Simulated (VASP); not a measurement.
A cell of Be$_{2}$C (antifluorite) near equilibrium:

```
CELL_PARAMETERS angstrom
      0.00000     2.15853     2.15853
      2.15853     0.00000     2.15853
      2.15853     2.15853     0.00000
ATOMIC_POSITIONS crystal
  Be 0.25000 0.25000 0.25000
  Be 0.75000 0.75000 0.75000
  C  0.00000 0.00000 0.00000
```

Calculation: PBEsol GGA, VASP's PBE PAW potentials (set 64) (plane waves; VASP 6.6.1).

```json
[
 {"run": "as it is", "ΔE (meV/atom)": "0.0", "σxx": "-0.34", "σyy": "-0.34", "σzz": "-0.34", "largest shear component, with its sign (GPa)": "0.00", "gap (eV)": "1.06"},
 {"run": "after one change", "ΔE (meV/atom)": "5.7", "σxx": "-8.75", "σyy": "-8.75", "σzz": "-0.80", "largest shear component, with its sign (GPa)": "0.00", "gap (eV)": "0.84"}
]
```
Stress is in GPa, positive when the cell is compressed; gaps are those on the k-mesh, and 0.00 means metallic.

Problem. Name the change that produced these shifts.
A) uniaxial strain of -4.0 % along x
B) isotropic strain of -4.0 %
C) uniaxial strain of -2.0 % along x
D) biaxial strain of +1.5 % in the xy plane

Solution. D, biaxial strain of +1.5 % in the xy plane

The compound is Be2C in the antifluorite structure.
